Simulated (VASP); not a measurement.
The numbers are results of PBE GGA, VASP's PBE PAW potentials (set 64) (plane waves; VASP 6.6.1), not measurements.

VASP input:

KPOINTS:
```
Automatic mesh
0
Monkhorst-Pack
3 3 1
0 0 0
```

### POSCAR
```
Pt37
1
    8.4146912137     0.0000000000     0.0000000000
    4.2073456069     7.2873362922    -0.0000000000
   -0.0000000000    -0.0000000000    21.0374353658
Pt
37
Direct
  0.0000000000   0.0000000000   0.3367060000
  0.3333330000   0.0000000000   0.3367060000
  0.6666670000   0.0000000000   0.3367060000
  0.0000000000   0.3333330000   0.3367060000
  0.3333330000   0.3333330000   0.3367060000
  0.6666670000   0.3333330000   0.3367060000
  0.0000000000   0.6666670000   0.3367060000
  0.3333330000   0.6666670000   0.3367060000
  0.6666670000   0.6666670000   0.3367060000
  0.1111110000   0.1111110000   0.4455690000
  0.4444440000   0.1111110000   0.4455690000
  0.7777780000   0.1111110000   0.4455690000
  0.1111110000   0.4444440000   0.4455690000
  0.4444440000   0.4444440000   0.4455690000
  0.7777780000   0.4444440000   0.4455690000
  0.1111110000   0.7777780000   0.4455690000
  0.4444440000   0.7777780000   0.4455690000
  0.7777780000   0.7777780000   0.4455690000
 -0.1111110000   0.2222220000   0.5544310000
  0.2222220000   0.2222220000   0.5544310000
  0.5555560000   0.2222220000   0.5544310000
 -0.1111110000   0.5555560000   0.5544310000
  0.2222220000   0.5555560000   0.5544310000
  0.5555560000   0.5555560000   0.5544310000
 -0.1111110000   0.8888890000   0.5544310000
  0.2222220000   0.8888890000   0.5544310000
  0.5555560000   0.8888890000   0.5544310000
  0.0000000000   0.0000000000   0.6632940000
  0.3333330000   0.0000000000   0.6632940000
  0.6666670000   0.0000000000   0.6632940000
  0.0000000000   0.3333330000   0.6632940000
  0.3333330000   0.3333330000   0.6632940000
  0.6666670000   0.3333330000   0.6632940000
  0.0000000000   0.6666670000   0.6632940000
  0.3333330000   0.6666670000   0.6632940000
  0.6666670000   0.6666670000   0.6632940000
  0.4444440000   0.4444440000   0.7444110000
```

**INCAR**
```
! general
SYSTEM  = Pt37
PREC    = Normal
ENCUT   = 400   ! plane-wave cut-off (eV)
LREAL   = Auto   ! projection in real space or not
LASPH   = .TRUE.   ! aspherical one-centre terms
ISYM    = 0

! electronic loop
EDIFF   = 1E-5
NELM    = 100
NELMIN  = 4
ALGO    = Fast
LMAXMIX = 6   ! l cut-off of mixed one-centre charges

! smearing
ISMEAR  = 1
SIGMA   = 0.1

! functional
GGA     = PE

! ions
IBRION  = 2
NSW     = 60
ISIF    = 2   ! forces and stress, cell fixed
EDIFFG  = -0.03

! output
LWAVE   = .FALSE.
LCHARG  = .FALSE.
```

POTCAR, in this order: Pt (PBE.64 set). Program: vasp_std.

The resulting files:

File OUTCAR:
```
 ion  position               nearest neighbor table
   1  0.000  0.000  0.337-   6 2.80   8 2.80   7 2.80   4 2.80   2 2.80   3 2.80  16 2.80  12 2.80
                            10 2.80
   2  0.333  0.000  0.337-   4 2.80   5 2.80   8 2.80   1 2.80   9 2.80   3 2.80  17 2.80  10 2.80
                            11 2.80
   3  0.667  0.000  0.337-   7 2.80   6 2.80   9 2.80   1 2.80   5 2.80   2 2.80  18 2.80  12 2.80
                            11 2.80
   4  0.000  0.333  0.337-   2 2.80   1 2.80   5 2.80   6 2.80   9 2.80   7 2.80  10 2.80  15 2.80
                            13 2.80
   5  0.333  0.333  0.337-   2 2.80   4 2.80   7 2.80   3 2.80   8 2.80   6 2.80  11 2.80  13 2.80
                            14 2.80
   6  0.667  0.333  0.337-   1 2.80   3 2.80   4 2.80   8 2.80   9 2.80   5 2.80  12 2.80  15 2.80
                            14 2.80
   7  0.000  0.667  0.337-   3 2.80   1 2.80   8 2.80   9 2.80   5 2.80   4 2.80  18 2.80  16 2.80
                            13 2.80
   8  0.333  0.667  0.337-   1 2.80   2 2.80   7 2.80   6 2.80   5 2.80   9 2.80  16 2.80  17 2.80
                            14 2.80
   9  0.667  0.667  0.337-   3 2.80   7 2.80   4 2.80   2 2.80   6 2.80   8 2.80  18 2.80  15 2.80
                            17 2.80
  10  0.111  0.111  0.446-  26 2.80  19 2.80  20 2.80  17 2.80  15 2.80  13 2.80  16 2.80  11 2.80
                            12 2.80   4 2.80   2 2.80   1 2.80
  11  0.444  0.111  0.446-  27 2.80  20 2.80  21 2.80  13 2.80  14 2.80  17 2.80  10 2.80  18 2.80
                            12 2.80   5 2.80   2 2.80   3 2.80
  12  0.778  0.111  0.446-  25 2.80  21 2.80  19 2.80  16 2.80  15 2.80  18 2.80  10 2.80  14 2.80
                            11 2.80   6 2.80   1 2.80   3 2.80
...
```

**OSZICAR**
```
...
RMM:   3    -0.213665231576E+03    0.83275E-05   -0.73603E-05  2138   0.190E-02    0.253E-02
RMM:   4    -0.213665251328E+03   -0.19752E-04   -0.27193E-05  1339   0.103E-02    0.570E-02
RMM:   5    -0.213665230543E+03    0.20785E-04   -0.13505E-05  1181   0.735E-03    0.209E-02
RMM:   6    -0.213665230056E+03    0.48666E-06   -0.65904E-06  1166   0.501E-03
   7 F= -.21366523E+03 E0= -.21365463E+03  d E =-.317701E-01
       N       E                     dE             d eps       ncg     rms          rms(c)
DAV:   1    -0.213668446910E+03   -0.32164E-02   -0.18583E+00  2220   0.236E+00    0.218E-01
RMM:   2    -0.213672229445E+03   -0.37825E-02   -0.19459E-02  2236   0.364E-01    0.542E-01
RMM:   3    -0.213670794000E+03    0.14354E-02   -0.45247E-03  2379   0.151E-01    0.230E-01
RMM:   4    -0.213671373468E+03   -0.57947E-03   -0.14548E-03  2254   0.772E-02    0.379E-01
RMM:   5    -0.213670533101E+03    0.84037E-03   -0.52326E-04  2235   0.466E-02    0.183E-01
RMM:   6    -0.213670434431E+03    0.98670E-04   -0.30015E-04  2237   0.347E-02    0.108E-01
RMM:   7    -0.213670417788E+03    0.16644E-04   -0.28093E-04  2252   0.313E-02    0.741E-02
RMM:   8    -0.213670373671E+03    0.44116E-04   -0.88748E-05  2159   0.194E-02    0.340E-02
RMM:   9    -0.213670366827E+03    0.68443E-05   -0.23383E-05  1364   0.864E-03
   8 F= -.21367037E+03 E0= -.21365985E+03  d E =-.513677E-02
       N       E                     dE             d eps       ncg     rms          rms(c)
DAV:   1    -0.213670784233E+03   -0.41056E-03   -0.19925E+00  2220   0.245E+00    0.228E-01
RMM:   2    -0.213674694572E+03   -0.39103E-02   -0.21167E-02  2235   0.379E-01    0.541E-01
RMM:   3    -0.213673323834E+03    0.13707E-02   -0.49178E-03  2373   0.158E-01    0.230E-01
RMM:   4    -0.213674008644E+03   -0.68481E-03   -0.16228E-03  2252   0.817E-02    0.400E-01
RMM:   5    -0.213673089962E+03    0.91868E-03   -0.57021E-04  2235   0.489E-02    0.193E-01
RMM:   6    -0.213672973656E+03    0.11631E-03   -0.30475E-04  2238   0.350E-02    0.112E-01
RMM:   7    -0.213672957421E+03    0.16235E-04   -0.30247E-04  2265   0.321E-02    0.789E-02
RMM:   8    -0.213672909222E+03    0.48199E-04   -0.10241E-04  2190   0.206E-02    0.356E-02
RMM:   9    -0.213672901814E+03    0.74084E-05   -0.26203E-05  1401   0.917E-03
   9 F= -.21367290E+03 E0= -.21366248E+03  d E =-.767176E-02
       N       E                     dE             d eps       ncg     rms          rms(c)
DAV:   1    -0.213672759113E+03    0.15011E-03   -0.34504E-01  2220   0.102E+00    0.974E-02
RMM:   2    -0.213673435760E+03   -0.67665E-03   -0.37627E-03  2236   0.159E-01    0.225E-01
RMM:   3    -0.213673204230E+03    0.23153E-03   -0.88430E-04  2375   0.665E-02    0.941E-02
RMM:   4    -0.213673337536E+03   -0.13331E-03   -0.29598E-04  2243   0.348E-02    0.170E-01
RMM:   5    -0.213673173550E+03    0.16399E-03   -0.99894E-05  2213   0.206E-02    0.814E-02
RMM:   6    -0.213673156034E+03    0.17516E-04   -0.49943E-05  1908   0.142E-02    0.491E-02
RMM:   7    -0.213673151681E+03    0.43535E-05   -0.51356E-05  1756   0.133E-02
  10 F= -.21367315E+03 E0= -.21366274E+03  d E =-.792162E-02
       N       E                     dE             d eps       ncg     rms          rms(c)
DAV:   1    -0.213674005414E+03   -0.84938E-03   -0.19611E+00  2220   0.242E+00    0.233E-01
RMM:   2    -0.213677412742E+03   -0.34073E-02   -0.22397E-02  2230   0.376E-01    0.433E-01
RMM:   3    -0.213676058828E+03    0.13539E-02   -0.50587E-03  2300   0.163E-01    0.146E-01
RMM:   4    -0.213676226066E+03   -0.16724E-03   -0.14817E-03  2295   0.796E-02    0.184E-01
RMM:   5    -0.213676278041E+03   -0.51975E-04   -0.47102E-04  2271   0.445E-02    0.224E-01
RMM:   6    -0.213675990636E+03    0.28740E-03   -0.17377E-04  2252   0.257E-02    0.917E-02
RMM:   7    -0.213675974019E+03    0.16617E-04   -0.20949E-04  2280   0.261E-02    0.797E-02
RMM:   8    -0.213675931780E+03    0.42239E-04   -0.11462E-04  2216   0.213E-02    0.370E-02
RMM:   9    -0.213675921539E+03    0.10240E-04   -0.31573E-05  1483   0.113E-02    0.140E-02
RMM:  10    -0.213675919944E+03    0.15954E-05   -0.93638E-06  1207   0.573E-03
  11 F= -.21367592E+03 E0= -.21366595E+03  d E =-.276826E-02
       N       E                     dE             d eps       ncg     rms          rms(c)
DAV:   1    -0.213675497451E+03    0.42409E-03   -0.10867E+00  2226   0.180E+00    0.174E-01
RMM:   2    -0.213677416608E+03   -0.19192E-02   -0.12440E-02  2230   0.280E-01    0.331E-01
RMM:   3    -0.213676629493E+03    0.78712E-03   -0.27995E-03  2299   0.121E-01    0.114E-01
RMM:   4    -0.213676808282E+03   -0.17879E-03   -0.84124E-04  2294   0.595E-02    0.190E-01
RMM:   5    -0.213676805870E+03    0.24124E-05   -0.25961E-04  2303   0.322E-02    0.167E-01
RMM:   6    -0.213676580399E+03    0.22547E-03   -0.13314E-04  2220   0.222E-02    0.681E-02
RMM:   7    -0.213676576375E+03    0.40239E-05   -0.12568E-04  2219   0.207E-02    0.591E-02
RMM:   8    -0.213676554826E+03    0.21549E-04   -0.71479E-05  2112   0.168E-02    0.287E-02
RMM:   9    -0.213676549055E+03    0.57711E-05   -0.19770E-05  1267   0.890E-03
  12 F= -.21367655E+03 E0= -.21366688E+03  d E =-.339737E-02
       N       E                     dE             d eps       ncg     rms          rms(c)
DAV:   1    -0.213675785089E+03    0.76974E-03   -0.23767E+00  2220   0.268E+00    0.241E-01
RMM:   2    -0.213685051117E+03   -0.92660E-02   -0.25659E-02  2230   0.413E-01    0.945E-01
RMM:   3    -0.213678655424E+03    0.63957E-02   -0.59123E-03  2324   0.174E-01    0.232E-01
RMM:   4    -0.213678757613E+03   -0.10219E-03   -0.19983E-03  2245   0.920E-02    0.294E-01
RMM:   5    -0.213678320656E+03    0.43696E-03   -0.57638E-04  2255   0.503E-02    0.161E-01
RMM:   6    -0.213678238503E+03    0.82153E-04   -0.33276E-04  2229   0.366E-02    0.109E-01
RMM:   7    -0.213678246405E+03   -0.79019E-05   -0.28897E-04  2248   0.320E-02    0.955E-02
RMM:   8    -0.213678170086E+03    0.76319E-04   -0.10040E-04  2202   0.204E-02    0.321E-02
RMM:   9    -0.213678165300E+03    0.47854E-05   -0.26999E-05  1400   0.921E-03
  13 F= -.21367817E+03 E0= -.21366883E+03  d E =-.161625E-02
       N       E                     dE             d eps       ncg     rms          rms(c)
DAV:   1    -0.213678157223E+03    0.12862E-04   -0.15356E-02  2312   0.215E-01    0.261E-02
RMM:   2    -0.213678226010E+03   -0.68786E-04   -0.21489E-04  2216   0.358E-02    0.794E-02
RMM:   3    -0.213678185120E+03    0.40889E-04   -0.50826E-05  1928   0.159E-02    0.403E-02
RMM:   4    -0.213678180060E+03    0.50608E-05   -0.21514E-05  1238   0.931E-03
  14 F= -.21367818E+03 E0= -.21366891E+03  d E =-.163100E-02
       N       E                     dE             d eps       ncg     rms          rms(c)
DAV:   1    -0.213678169822E+03    0.15299E-04   -0.16049E-03  2278   0.710E-02    0.162E-02
RMM:   2    -0.213678296370E+03   -0.12655E-03   -0.53118E-05  1921   0.147E-02    0.128E-01
RMM:   3    -0.213678170817E+03    0.12555E-03   -0.18969E-05  1227   0.885E-03    0.149E-02
RMM:   4    -0.213678170898E+03   -0.81371E-07   -0.41021E-06  1161   0.414E-03
  15 F= -.21367817E+03 E0= -.21366884E+03  d E =-.162184E-02
       N       E                     dE             d eps       ncg     rms          rms(c)
DAV:   1    -0.213678264858E+03   -0.94041E-04   -0.24490E-01  2220   0.861E-01    0.759E-02
RMM:   2    -0.213678581924E+03   -0.31707E-03   -0.25988E-03  2234   0.132E-01    0.112E-01
RMM:   3    -0.213678585001E+03   -0.30769E-05   -0.57307E-04  2298   0.552E-02    0.980E-02
RMM:   4    -0.213678583613E+03    0.13880E-05   -0.18737E-04  2356   0.271E-02    0.862E-02
RMM:   5    -0.213678533388E+03    0.50225E-04   -0.55986E-05  2086   0.155E-02    0.405E-02
RMM:   6    -0.213678523890E+03    0.94978E-05   -0.32356E-05  1455   0.111E-02
  16 F= -.21367852E+03 E0= -.21366918E+03  d E =-.352992E-03
```

**OUTCAR**
```
------------------------ aborting loop because EDIFF is reached ----------------------------------------
  FORCE on cell =-STRESS in cart. coord.  units (eV):
  Direction    XX          YY          ZZ          XY          YZ          ZX
  --------------------------------------------------------------------------------------
  Total      -32.8564767    -32.8608918      0.2104434      0.0035424      0.0007975      0.0007395
  in kB      -40.8067289    -40.8122124      0.2613642      0.0043996      0.0009904      0.0009184
  external PRESSURE =     -27.1191924 kB  Pullay stress =       0.0000000 kB
  volume of cell :     1290.03
      direct lattice vectors                 reciprocal lattice vectors
     8.414691214  0.000000000  0.000000000     0.118839774 -0.068612176  0.000000000
     4.207345607  7.287336292  0.000000000     0.000000000  0.137224352  0.000000000
     0.000000000  0.000000000 21.037435366     0.000000000  0.000000000  0.047534311
 POSITION                                       TOTAL-FORCE (eV/Angst)
 -----------------------------------------------------------------------------------
      0.00647      0.00374      7.08086        -0.002932     -0.001698      0.004763
      2.79842      0.00374      7.08086         0.002844     -0.001648      0.004748
      9.81713      7.28268      7.07263         0.000063      0.000665     -0.010213
      1.40244      2.42164      7.08086        -0.000003      0.003292      0.004740
      4.20507      2.42780      7.09049         0.002797      0.001625      0.004997
      7.01451      2.42780      7.09050        -0.002806      0.001612      0.004920
     11.21555      4.86055      7.07263         0.000620     -0.000276     -0.010216
      5.60979      4.86084      7.09049        -0.000019     -0.003218      0.004934
      8.41873      4.86056      7.07266        -0.000711     -0.000400     -0.010593
      1.40245      0.80971      9.40876         0.000019      0.000010     -0.004641
      4.20546      0.80874      9.37710        -0.001490     -0.002567     -0.000652
      7.01413      0.80876      9.37710         0.001399     -0.002978     -0.000667
      2.80311      3.23767      9.37710        -0.002970      0.000001     -0.000679
      5.60979      3.23881      9.38570         0.000009      0.000015      0.016054
      8.41647      3.23769      9.37710         0.002861     -0.000326     -0.000708
      4.20747      5.67004      9.37709        -0.001893      0.002693     -0.000683
      7.01216      5.67004      9.37709         0.001116      0.002666     -0.000636
      9.81709      5.66790      9.36725         0.000872      0.000508     -0.022851
      8.40357      1.62582     11.66367        -0.001447      0.000995      0.001992
      2.81604      1.62584     11.66372         0.001467      0.000848      0.001698
      5.60978      1.62042     11.64307         0.000132     -0.002106     -0.000321
      9.81713      4.04576     11.62936         0.000024      0.001066     -0.008904
      4.20821      4.04800     11.64307        -0.001750      0.001114     -0.000412
      7.01136      4.04801     11.64306         0.001764      0.001013     -0.000235
     11.22199      6.47902     11.62941        -0.001347     -0.000707     -0.009930
      5.60978      6.46480     11.66367         0.000342     -0.001798      0.001556
      8.41230      6.47901     11.62937         0.000942     -0.000483     -0.008913
     12.62042      7.28629     13.95954        -0.006806     -0.002713      0.005111
      7.01385      7.28646     13.95960         0.007002     -0.004217      0.004786
      9.81714      7.27528     13.92912        -0.000125      0.000528      0.005553
      9.81719      2.43095     13.95960        -0.000341      0.007993      0.004695
      4.12578      2.38203     13.94586         0.001724      0.000938      0.000859
      7.09389      2.38197     13.94574        -0.002179      0.001216      0.001705
     11.20915      4.86426     13.92911         0.000188     -0.000574      0.005634
      5.60978      4.95252     13.94574         0.000397     -0.003210      0.001895
      8.42513      4.86425     13.92913        -0.000466     -0.000334      0.005378
      5.60977      3.23880     15.86620         0.000702      0.000453      0.005236
 -----------------------------------------------------------------------------------
    total drift:                                0.000058      0.000055      0.007873
  FREE ENERGIE OF THE ION-ELECTRON SYSTEM (eV)
  ---------------------------------------------------
  free  energy   TOTEN  =      -213.6785238904 eV

  energy  without entropy=     -213.6504915285  energy(sigma->0) =     -213.66917977

 reached required accuracy - stopping structural energy minimisation
```
(Selected blocks of OUTCAR.)

File CONTCAR:
```
Pt37
   1.00000000000000
     8.4146912136999994    0.0000000000000000    0.0000000000000000
     4.2073456068999997    7.2873362922000000    0.0000000000000000
     0.0000000000000000    0.0000000000000000   21.0374353658000004
  Pt
    37
Direct
     0.0005124512151697    0.0005129642301224    0.3365839661276550
     0.3323071746551900    0.0005125347920155    0.3365835909955585
     0.6669853683795384    0.9993605419765269    0.3361928125410347
     0.0005120325390773    0.3323076722205042    0.3365838088369086
     0.3331526081428866    0.3331530182042367    0.3370413814318697
     0.6670253937434341    0.3331537328190956    0.3370418321149248
     0.9993599983231829    0.6669859297137621    0.3361927799315730
     0.3331532898497455    0.6670258866110170    0.3370415404477061
     0.6669865485152926    0.6669870956993620    0.3361940902169290
     0.1111113673520943    0.1111117014223946    0.4472390803232230
     0.4442863561840038    0.1109785065218146    0.4457340700319999
     0.7780665973959267    0.1109815226252859    0.4457338906890418
     0.1109781442510331    0.4442867963040030    0.4457340628865857
     0.4444436058044287    0.4444441536593959    0.4461428972768356
     0.7780667904962921    0.4442901029362610    0.4457338798720268
     0.1109811918386251    0.7780670997454324    0.4457337417092516
     0.4442896504400307    0.7780672688682567    0.4457336886292139
     0.7777739602268836    0.7777744497629943    0.4452658431414360
     0.8871276344912592    0.2231022512326541    0.5544243289043628
     0.2231051143135029    0.2231054277451539    0.5544271171352959
     0.5554838993906733    0.2223610633782010    0.5534454096203106
     0.8890768342467765    0.5551770855633797    0.5527938239722442
     0.2223605639863276    0.5554844626108676    0.5534452797955632
     0.5554852925211060    0.5554858581208620    0.5534447736088923
     0.8890790521064841    0.8890793855324891    0.5527960467065629
     0.2231012131904818    0.8871282821924695    0.5544246581178118
     0.5551766446260844    0.8890772668760047    0.5527939275412592
     0.9998793238201724    0.9998563207447608    0.6635572779283224
     0.3335842516798344    0.9998797163655998    0.6635599148963144
     0.6674934779923152    0.9983460652979733    0.6621112182014296
     0.9998795175489151    0.3335852097445353    0.6635598911259799
     0.3268711999604408    0.3268719691615924    0.6629066666460672
     0.6796042929677840    0.3268644495320858    0.6629013062308254
     0.9983457242712153    0.6674946516682431    0.6621108298113829
     0.3268618299115572    0.6796065690957750    0.6629010477785651
     0.6674932669903862    0.6674941121423734    0.6621114783903524
     0.4444423366318455    0.4444428748824945    0.7541890463846842
```

The cell holds a wide vacuum, so values per volume refer to the whole cell.

The cell is a thin slab with vacuum, built from Pt (fcc): Pt adatom in an fcc hollow site of the close-packed face.
